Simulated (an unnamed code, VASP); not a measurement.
## TlPd: VASP beside the unnamed code

The input INCAR:

```
  PREC = Accurate
  ENCUT = 520
  EDIFF = 1E-6
  ISMEAR = -1
  SIGMA = 0.0121
  LREAL = F
  LASPH = T
  NELM = 60
  ALGO = Normal
  ISIF = 2
  LWAVE = F
  LCHARG = T
  GGA = PE
  LELF = T
  LVHAR = T
  NBANDS = 18
```

KPOINTS

```
regular mesh
0
Gamma
  6 6 5
```

The input POSCAR:

```
TlPd
1.0
    3.1522810000      0.0000000000      0.0000000000
    0.0000000000      3.1522810000      0.0000000000
    0.0000000000      0.0000000000      3.7805300000
Tl Pd
1 1
Direct
    0.0000000000      0.0000000000      0.0000000000
    0.5000000000      0.5000000000      0.5000000000
```

Input for the unnamed code:

```yaml
crystal:
  lattice:
    - [3.152281, 0.0, 0.0]
    - [0.0, 3.152281, 0.0]
    - [0.0, 0.0, 3.78053]
  atoms:
    - { symbol: Tl, position: [0.0, 0.0, 0.0] }
    - { symbol: Pd, position: [0.5, 0.5, 0.5] }
  symmetry: { tolerance: 0.0003 }
kpoints:
  mp_grid: { grid: [6, 6, 5], shift: [0, 0, 0] }
magnetization:
  spin_polarized: false
scf:
  occupations: { method: fermi_dirac, width: 0.0121 }
hamiltonian:
  pseudopotentials: { kind: paw }
  xc: pbe
basis:
  ecutwfc: 420
output:
  forces: true
  stress: true
  eigenvalues: true
  write_density: true
  write_potential: true
  elf: true
  volumetric_format: npy
```

The cell was built by a generator and needn't be a form met in nature.

Alike in both runs: task single point; functional PBE; k mesh 6 × 6 × 5; occupations fermi-dirac, width 0.0121 eV; no spin polarisation.

```csv
,VASP,unnamed code
version,VASP 6.6.1,unnamed code
potentials or method,"VASP PAW PBE potentials, release 64 (Tl_d, Pd)",PAW plane waves
plane-wave cutoff (eV),520,420
valence electrons in the cell,23,31
```

The unnamed code gave:

- gap on the k mesh at the Fermi level (eV): none
- pressure (GPa): 5.3
- largest component of the traceless stress (GPa): 2.57

Problem. Estimate VASP's values.

Solution. gap on the k mesh at the Fermi level (eV): none; pressure (GPa): 5.3; largest component of the traceless stress (GPa): 2.56.

A gap of «none» marks a metal or a gap that the smearing closes. With one functional, cell and mesh, what is left measures potentials, basis and numerics. The two sets of potentials don't hold the same shells in valence.

The runs have no spin-orbit coupling, so splittings on Tl are missing.
